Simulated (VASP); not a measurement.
A cell of Na₂S (antifluorite) near equilibrium:

```
CELL_PARAMETERS angstrom
      0.00000     3.27444     3.27444
      3.27444     0.00000     3.27444
      3.27444     3.27444     0.00000
ATOMIC_POSITIONS crystal
  Na 0.25000 0.25000 0.25000
  Na 0.75000 0.75000 0.75000
  S  0.00000 0.00000 0.00000
```

Calculation: PBE GGA, VASP's PBE PAW potentials (set 64) (plane waves; VASP 6.6.1).

```json
[
 {"run": "as it is", "ΔE (meV/atom)": "0.0", "σxx": "0.22", "σyy": "0.22", "σzz": "0.22", "largest shear component, with its sign (GPa)": "0.00", "largest force (eV/Å)": "0.000", "gap (eV)": "2.47"},
 {"run": "after one change", "ΔE (meV/atom)": "10.6", "σxx": "0.54", "σyy": "0.30", "σzz": "0.54", "largest shear component, with its sign (GPa)": "0.00", "largest force (eV/Å)": "0.422", "gap (eV)": "2.46"}
]
```
Stress is in GPa, positive when the cell is compressed; gaps are those on the k-mesh, and 0.00 means metallic.

Task: What was changed between the two runs?
A. biaxial strain of +1.5 % in the yz plane
B. biaxial strain of +3.0 % in the xz plane
C. shear strain γ_xy = +3.0 %
D. atom 3 (S) moved by 0.150 Å along y

Result: D, atom 3 (S) moved by 0.150 Å along y

The compound is Na2S in the antifluorite structure.
